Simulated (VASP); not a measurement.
# TiAs (Pm-3m) in VASP: a series of runs

Runs on TiAs. Level: PBE. Tasks: single point, relaxation of cell and atoms.

Program: VASP 6.6.1. These are calculated values, not measurements. Logs are shortened: lines on timing, memory, paths and dates and some standing lists are left out, and cuts for length are marked.

**1. The cell of the first run**

Symmetry: Pm-3m, No. 221, cubic system. The conventional cell has a = 3.199 Å, b = 3.199 Å, c = 3.199 Å, α = 90.00°, β = 90.00°, γ = 90.00°. Ti (site symmetry m-3m) has 8 As at 2.77 Å and 6 Ti at 3.20 Å within 3.7 Å. Within 3.7 Å of As (site symmetry m-3m) lie 8 Ti at 2.77 Å and 6 As at 3.20 Å.

The cell was generated, and may not be a known phase.

**2. Single point, PBE**

INCAR

```
SYSTEM = TiAs
ALGO = Normal
EDIFF = 1E-6
ENCUT = 500
GGA = PE
GGA_COMPAT = .FALSE.
ISIF = 2
ISMEAR = 0
LASPH = .TRUE.
LCHARG = .FALSE.
LREAL = .FALSE.
LWAVE = .FALSE.
NBANDS = 16
NELM = 120
PREC = Accurate
SIGMA = 0.1
```

KPOINTS

```
k-points
0
G
  6 6 6
  0 0 0
```

POSCAR

```
TiAs
1.0
    3.1991929888      0.0000000000      0.0000000000
    0.0000000000      3.1991929888      0.0000000000
    0.0000000000      0.0000000000      3.1991929888
Ti As
1 1
Direct
    0.5000000000      0.5000000000      0.5000000000
    0.0000000000      0.0000000000      0.0000000000
```

Potentials or basis: VASP PAW PBE potentials, release 64 (Ti_sv, As).

Launch:

```
$ cat potpaw_PBE.64/Ti_sv/POTCAR potpaw_PBE.64/As/POTCAR > POTCAR
$ mpirun -np 1 vasp_std > vasp.out
```

OUTCAR:

```text
SYSTEM = TiAs
   EDIFF = 1E-6
   ENCUT = 500
   GGA = PE
   ISIF = 2
   ISMEAR = 0
   LASPH = .TRUE.
   LREAL = .FALSE.
   NELM = 120
   PREC = Accurate

 ion  position               nearest neighbor table
   1  0.500  0.500  0.500-   2 2.77   2 2.77   2 2.77   2 2.77   2 2.77   2 2.77   2 2.77   2 2.77

   2  0.000  0.000  0.000-   1 2.77   1 2.77   1 2.77   1 2.77   1 2.77   1 2.77   1 2.77   1 2.77

  LATTYP: Found a simple cubic cell.
 ALAT       =     3.1991929888

  Lattice vectors:

 A1 = (   3.1991929888,   0.0000000000,   0.0000000000)
 A2 = (   0.0000000000,   3.1991929888,   0.0000000000)
 A3 = (   0.0000000000,   0.0000000000,   3.1991929888)

Analysis of symmetry for initial positions (statically):
=====================================================================
 Subroutine PRICEL returns:
 Original cell was already a primitive cell.

 Routine SETGRP: Setting up the symmetry group for a
 simple cubic supercell.

 Subroutine GETGRP returns: Found 48 space group operations
 (whereof 48 operations were pure point group operations)
 out of a pool of 48 trial point group operations.

The static configuration has the point symmetry O_h .

Analysis of symmetry for dynamics (positions and initial velocities):
=====================================================================
 Subroutine PRICEL returns:
 Original cell was already a primitive cell.

 Routine SETGRP: Setting up the symmetry group for a
 simple cubic supercell.

 Subroutine GETGRP returns: Found 48 space group operations
 (whereof 48 operations were pure point group operations)
 out of a pool of 48 trial point group operations.

The dynamic configuration has the point symmetry O_h .

 Subroutine INISYM returns: Found 48 space group operations
 (whereof 48 operations are pure point group operations),
 and found     1 'primitive' translations

----------------------------------------------------------------------------------------

                                     Primitive cell

  volume of cell :      32.7432

  direct lattice vectors                    reciprocal lattice vectors
     3.199192989  0.000000000  0.000000000     0.312578830  0.000000000  0.000000000
     0.000000000  3.199192989  0.000000000     0.000000000  0.312578830  0.000000000
     0.000000000  0.000000000  3.199192989     0.000000000  0.000000000  0.312578830

  length of vectors
     3.199192989  3.199192989  3.199192989     0.312578830  0.312578830  0.312578830

  position of ions in fractional coordinates (direct lattice)
     0.500000000  0.500000000  0.500000000
     0.000000000  0.000000000  0.000000000

  ion indices of the primitive-cell ions
   primitive index   ion index
                 1           1
                 2           2

----------------------------------------------------------------------------------------

 KPOINTS: k-points

Automatic generation of k-mesh.
 Grid dimensions read from file:
 generate k-points for:    6    6    6

 Generating k-lattice:

  Cartesian coordinates                     Fractional coordinates (reciprocal lattice)
     0.052096472  0.000000000  0.000000000     0.166666667  0.000000000  0.000000000
     0.000000000  0.052096472  0.000000000     0.000000000  0.166666667  0.000000000
     0.000000000  0.000000000  0.052096472     0.000000000  0.000000000  0.166666667

  Length of vectors
     0.052096472  0.052096472  0.052096472

  Shift w.r.t. Gamma in fractional coordinates (k-lattice)
     0.000000000  0.000000000  0.000000000

 Subroutine IBZKPT returns following result:
 ===========================================

 Found     20 irreducible k-points:

 Following reciprocal coordinates:
            Coordinates               Weight
  0.000000  0.000000  0.000000      1.000000
  0.166667  0.000000  0.000000      6.000000
  0.333333  0.000000  0.000000      6.000000
  0.500000  0.000000  0.000000      3.000000
  0.166667  0.166667  0.000000     12.000000
  0.333333  0.166667  0.000000     24.000000
[... 12 lines left out ...]
  0.500000  0.500000  0.333333      6.000000
  0.500000  0.500000  0.500000      1.000000
   k-points           NKPTS =     20   k-points in BZ     NKDIM =     20   number of bands    NBANDS=     16
   number of dos      NEDOS =    301   number of ions     NIONS =      2
   total plane-waves  NPLWV =  13824
   dimension x,y,z NGX =    24 NGY =   24 NGZ =   24
   dimension x,y,z NGXF=    48 NGYF=   48 NGZF=   48
   ions per type =               1   1
   NGX,Y,Z   is equivalent  to a cutoff of  12.47, 12.47, 12.47 a.u.
   NGXF,Y,Z  is equivalent  to a cutoff of  24.94, 24.94, 24.94 a.u.
 SYSTEM =  TiAs
   PREC   = accura    normal or accurate (medium, high low for compatibility)
   ISTART =      0    job   : 0-new  1-cont  2-samecut
   ICHARG =      2    charge: 1-file 2-atom 10-const
   ISPIN  =      1    spin polarized calculation?
   LNONCOLLINEAR =      F non collinear calculations
   LSORBIT =      F    spin-orbit coupling
   LASPH  =      T    aspherical Exc in radial PAW
   ENCUT  =  500.0 eV  36.75 Ry    6.06 a.u.   5.83  5.83  5.83*2*pi/ulx,y,z
   NELM   =    120;   NELMIN=  2; NELMDL= -5     # of ELM steps
   EDIFF  = 0.1E-05   stopping-criterion for ELM
   LREAL  =      F    real-space projection
   EDIFFG = 0.1E-04   stopping-criterion for IOM
   NSW    =      0    number of steps for IOM
   IBRION =     -1    ionic relax: 0-MD 1-quasi-New 2-CG
   NFREE  =      0    steps in history (QN), initial steepest desc. (CG)
   ISIF   =      2    stress and relaxation
   ISYM   =      2    0-nonsym 1-usesym 2-fastsym
   POTIM  = 0.5000    time-step for ionic-motion
   TEBEG  =    0.0;   TEEND  =   0.0 temperature during run
   PSTRESS=    0.0 pullay stress
   NELECT =      17.0000    total number of electrons
   NUPDOWN=      -1.0000    fix difference up-down
   EMIN   =  10.00;   EMAX   =-10.00  energy-range for DOS
   EFERMI =   0.00;   METHOD = LEGACY
   ISMEAR =     0;   SIGMA  =   0.10  broadening in eV -4-tet -1-fermi 0-gaus
   EFERMI_NEDOS =   21; number of points for ismear=-14 and -15
   IALGO  =     38    algorithm
   IMIX   =      4    mixing-type and parameters
     AMIX     =   0.40;   BMIX     =  1.00
     AMIX_MAG =   1.60;   BMIX_MAG =  1.00
  volume/ion in A,a.u.               =      16.37       110.48
  Fermi-wavevector in a.u.,A,eV,Ry     =   1.315782  2.486468 23.555535  1.731283
  Thomas-Fermi vector in A             =   2.445941
   LORBIT       =      0    0 simple, 1 ext, 2 COOP (PROOUT), +10 PAW based schemes
   GGA     = PE    functional components
   LHFCALC =     F    Hartree Fock is set to
   AEXX    =    0.0000 exact exchange contribution
   IVDW    =     0    specifies the selected vdW correction
   LEPSILON=     F    determine dielectric tensor
   LRPA    =     F    only Hartree local field effects (RPA)
 non-spin polarized calculation
 Gauss-broadening in eV      SIGMA  =   0.10
  energy-cutoff  :      500.00
  volume of cell :       32.74
 maximum number of plane-waves:       847
 NGX is ok and might be reduce to    24
   NGX = 11   NGY = 11   NGZ = 11

 number of electron      16.9999996 magnetization

 Free energy of the ion-electron system (eV)
  ---------------------------------------------------
  ext. energy  EPLUGINS =         0.00000000
  ---------------------------------------------------
  free energy    TOTEN  =       -13.63855640 eV

  energy without entropy =      -13.62288042  energy(sigma->0) =      -13.63071841

 E-fermi :   8.4414     XC(G=0): -11.5857

 val. band max:        8.3519390812   @ k =   0.1667   0.1667   0.0000
 cond. band min:       8.4518514636   @ k =   0.3333   0.3333   0.0000
 fundamental gap:      0.0999123825
 Fermi energy:         8.4413721046

 k-point     1 :       0.0000    0.0000    0.0000
  band No.  band energies     occupation
      1     -48.4548      2.00000
      2     -24.6575      2.00000
      3     -24.6575      2.00000
      4     -24.6575      2.00000
      5      -4.7790      2.00000
      6       7.2212      2.00000
[... 8 lines left out ...]
     15      17.5917      0.00000
     16      17.5917      0.00000

 k-point     2 :       0.1667    0.0000    0.0000
  band No.  band energies     occupation
      1     -48.4513      2.00000
      2     -24.6987      2.00000
      3     -24.6535      2.00000
      4     -24.6535      2.00000
      5      -4.4254      2.00000
      6       5.7732      2.00000
[... 8 lines left out ...]
     15      17.0913      0.00000
     16      19.0668      0.00000

 k-point     3 :       0.3333    0.0000    0.0000
  band No.  band energies     occupation
      1     -48.4445      2.00000
      2     -24.7803      2.00000
      3     -24.6455      2.00000
      4     -24.6455      2.00000
      5      -3.5104      2.00000
      6       3.1718      2.00000
[... 8 lines left out ...]
     15      16.0560      0.00000
     16      19.7049      0.00000

 k-point     4 :       0.5000    0.0000    0.0000
  band No.  band energies     occupation
      1     -48.4411      2.00000
      2     -24.8206      2.00000
      3     -24.6415      2.00000
      4     -24.6415      2.00000
      5      -2.8302      2.00000
      6       1.8473      2.00000
[... 8 lines left out ...]
     15      15.6497      0.00000
     16      18.1085      0.00000
[... 248 lines left out ...]
 k-point    18 :       0.5000    0.3333    0.3333
  band No.  band energies     occupation
      1     -48.4215      2.00000
      2     -24.7828      2.00000
      3     -24.7429      2.00000
      4     -24.7387      2.00000
      5      -1.1351      2.00000
      6       3.7313      2.00000
[... 8 lines left out ...]
     15      14.7203      0.00000
     16      15.8821      0.00000

 k-point    19 :       0.5000    0.5000    0.3333
  band No.  band energies     occupation
      1     -48.4183      2.00000
      2     -24.7768      2.00000
      3     -24.7768      2.00000
      4     -24.7356      2.00000
      5      -0.6019      2.00000
      6       3.8354      2.00000
[... 8 lines left out ...]
     15      14.9435      0.00000
     16      14.9435      0.00000

 k-point    20 :       0.5000    0.5000    0.5000
  band No.  band energies     occupation
      1     -48.4151      2.00000
      2     -24.7709      2.00000
      3     -24.7709      2.00000
      4     -24.7709      2.00000
      5       0.1754      2.00000
      6       3.7302      2.00000
[... 8 lines left out ...]
     15      13.3286      0.00000
     16      13.3286      0.00000

------------------------ aborting loop because EDIFF is reached ----------------------------------------

  FORCE on cell =-STRESS in cart. coord.  units (eV):
  Direction    XX          YY          ZZ          XY          YZ          ZX
  --------------------------------------------------------------------------------------
  -------------------------------------------------------------------------------------
  Total        0.0230594      0.0230594      0.0230594      0.0000000     -0.0000000      0.0000000
  in kB        1.1283315      1.1283315      1.1283315      0.0000000     -0.0000000      0.0000000
  external PRESSURE =       1.1283315 kB  Pullay stress =       0.0000000 kB

 VOLUME and BASIS-vectors are now :
 -----------------------------------------------------------------------------
  energy-cutoff  :      500.00
  volume of cell :       32.74
      direct lattice vectors                 reciprocal lattice vectors
     3.199192989  0.000000000  0.000000000     0.312578830  0.000000000  0.000000000
     0.000000000  3.199192989  0.000000000     0.000000000  0.312578830  0.000000000
     0.000000000  0.000000000  3.199192989     0.000000000  0.000000000  0.312578830

 POSITION                                       TOTAL-FORCE (eV/Angst)
 -----------------------------------------------------------------------------------
      1.59960      1.59960      1.59960         0.000000      0.000000      0.000000
      0.00000      0.00000      0.00000         0.000000      0.000000      0.000000
 -----------------------------------------------------------------------------------
    total drift:                                0.000000      0.000000     -0.000000

  FREE ENERGIE OF THE ION-ELECTRON SYSTEM (eV)
  ---------------------------------------------------
  free  energy   TOTEN  =       -13.6385563978 eV

  energy  without entropy=      -13.6228804176  energy(sigma->0) =      -13.63071841
```

It took 15 s on 1 thread of Intel Xeon 8481C, shared host; peak memory 0.13 GiB.

Results:

```
Free energy            : -13.6386 eV
Pressure               : 0.1 GPa
Band gap on the k mesh : zero (an odd number of electrons rules out a gap without spin polarisation)
```

Levels at points of the mesh, in eV from the Fermi level:
| k point | band 6 | band 7 | band 8 | band 9 | band 10 | band 11 |
| --- | --- | --- | --- | --- | --- | --- |
| (0.00, 0.00, 0.00) | -1.22 | -1.22 | 0.79 | 0.79 | 0.79 | 1.85 |
| (0.50, 0.00, 0.00) | -6.59 | -0.95 | -0.95 | -0.46 | 2.00 | 2.70 |
| (0.50, 0.50, 0.00) | -4.27 | -4.27 | -1.24 | 0.83 | 0.83 | 2.15 |
| (0.50, 0.50, 0.50) | -4.71 | -4.71 | -4.71 | 2.77 | 2.77 | 3.21 |

Caveat: an odd number of electrons without spin polarisation forces a metal; a magnetic or distorted state may lie lower.

**3. Single point, PBE, collinear spin**

INCAR

```
SYSTEM = TiAs
ALGO = Normal
EDIFF = 1E-6
ENCUT = 500
GGA = PE
GGA_COMPAT = .False.
ISIF = 2
ISMEAR = 0
ISPIN = 2
LASPH = .True.
LCHARG = .False.
LMAXMIX = 4
LORBIT = 11
LREAL = .False.
LWAVE = .False.
MAGMOM = 1 0
NBANDS = 20
NELM = 200
PREC = Accurate
SIGMA = 0.1
```

KPOINTS

```
k-points
0
Gamma
  6 6 6
  0 0 0
```

POSCAR is that of step 2.

Potentials or basis: VASP PAW PBE potentials, release 64 (Ti_sv, As).

Launch:

```
$ cat potpaw_PBE.64/Ti_sv/POTCAR potpaw_PBE.64/As/POTCAR > POTCAR
$ mpirun -np 1 vasp_std > vasp.out
```

Wall time 23 s (1 thread of Intel Xeon 8481C, shared host); peak memory 0.16 GiB.

It converged, with:

| Quantity | Value |
| --- | --- |
| Free energy | -13.6386 eV |
| Pressure | 0.1 GPa |
| Net moment | 0.00 μB per cell |
| Valence electrons inside the program's atomic spheres | Ti 10.21; As 2.83 |

Levels at points of the mesh, in eV from the Fermi level:
Spin up:
```csv
k point,band 5,band 6,band 7,band 8,band 9,band 10,band 11,band 12
"(0.00, 0.00, 0.00)",-13.22,-1.22,-1.22,0.79,0.79,0.79,1.85,1.85
"(0.50, 0.00, 0.00)",-11.27,-6.59,-0.95,-0.95,-0.46,2.00,2.70,5.52
"(0.50, 0.50, 0.00)",-10.31,-4.27,-4.27,-1.24,0.83,0.83,2.15,2.71
"(0.50, 0.50, 0.50)",-8.27,-4.71,-4.71,-4.71,2.77,2.77,3.21,3.21
```
Spin down:
```tsv
k point	band 6	band 7	band 8	band 9	band 10	band 11
(0.00, 0.00, 0.00)	-1.22	-1.22	0.79	0.79	0.79	1.85
(0.50, 0.00, 0.00)	-6.59	-0.95	-0.95	-0.46	2.00	2.70
(0.50, 0.50, 0.00)	-4.27	-4.27	-1.24	0.83	0.83	2.15
(0.50, 0.50, 0.50)	-4.71	-4.71	-4.71	2.77	2.77	3.21
```

**4. Relaxation of cell and atoms, PBE**

This run uses another cell than the first one, of 17.75 Å³/atom.

INCAR

```
  ALGO = Normal
  EDIFF = 1E-7
  EDIFFG = -0.04
  ENCUT = 500
  GGA = PE
  GGA_COMPAT = False
  IBRION = 2
  ISIF = 3
  ISMEAR = 0
  LASPH = True
  LCHARG = False
  LREAL = False
  LWAVE = False
  NELM = 120
  NELMIN = 4
  NSW = 90
  PREC = Accurate
  SIGMA = 0.1
```

KPOINTS

```
k-points
0
Gamma
  6 6 6
```

POSCAR

```
TiAs
1.0
    3.2865866600      0.0000000000      0.0000000000
    0.0000000000      3.2865866600      0.0000000000
    0.0000000000      0.0000000000      3.2865866600
Ti As
1 1
Direct
    0.5000000000      0.5000000000      0.5000000000
    0.0000000000      0.0000000000      0.0000000000
```

Launch:

```
$ cat potpaw_PBE.64/Ti_sv/POTCAR potpaw_PBE.64/As/POTCAR > POTCAR
$ mpirun -np 1 vasp_std > vasp.out
```

It took 22 s on 1 thread of Intel Xeon 8481C, shared host; peak memory 0.14 GiB.

It converged, with:

* Free energy: -13.6394 eV
* Relaxed volume: 16.39 Å³/atom
* Relaxed cell: a = 3.201 Å, b = 3.201 Å, c = 3.201 Å, α = 90.00°, β = 90.00°, γ = 90.00°
* Space group after relaxing (to 0.1 Å): Pm-3m (No. 221)
* Energy gained by relaxing: 37.0 meV/atom
* Ionic steps: 3
* Pressure after relaxing: 0.0 GPa
* Band gap on the k mesh: zero (an odd number of electrons rules out a gap without spin polarisation)

The path:
```
step  energy change (eV)  largest force (eV/Å)  pressure (GPa)  volume (Å³)
   1              0.0000                0.0000           -8.10        35.50
   2             -0.0384                0.0000            7.08        31.09
   3             -0.0739                0.0000           -0.04        32.78
```

Final structure:
```xyz
2
Lattice="3.2005 0.0000 0.0000 0.0000 3.2005 0.0000 0.0000 0.0000 3.2005" Properties=species:S:1:pos:R:3 pbc="T T T"
Ti    1.6003    1.6003    1.6003
As    0.0000    0.0000    0.0000
```

Levels at points of the mesh, in eV from the Fermi level:
```tsv
k point	band 6	band 7	band 8	band 9	band 10	band 11
(0.00, 0.00, 0.00)	-1.22	-1.22	0.79	0.79	0.79	1.84
(0.50, 0.00, 0.00)	-6.59	-0.94	-0.94	-0.46	2.00	2.70
(0.50, 0.50, 0.00)	-4.27	-4.27	-1.24	0.83	0.83	2.14
(0.50, 0.50, 0.50)	-4.71	-4.71	-4.71	2.77	2.77	3.20
```

Caveat: an odd number of electrons without spin polarisation forces a metal; a magnetic or distorted state may lie lower.

**5. The runs side by side**

| task | spin | cell | gap on the mesh (eV) | pressure (GPa) |
| --- | --- | --- | --- | --- |
| single point | off | a = 3.199 Å, 2 atoms | none | 0.1 |
| single point | collinear | a = 3.199 Å, 2 atoms | none | 0.1 |
| relaxation of cell and atoms | off | relaxed from a = 3.287 Å, 2 atoms | none | 0.0 |

Alike in all rows: level PBE; potentials or basis VASP PAW PBE potentials, release 64 (Ti_sv, As); k mesh 6 × 6 × 6; cutoff (eV) 500; smearing gaussian 0.1 eV.

Caveats: an odd number of electrons without spin polarisation forces a metal (at least some runs); a magnetic or distorted state may lie lower (at least some runs).

Total energies depend on the potentials used, so only differences within one code and one set of settings carry meaning.

The gap in the log of VASP goes by the Fermi energy; the results here count the filled bands.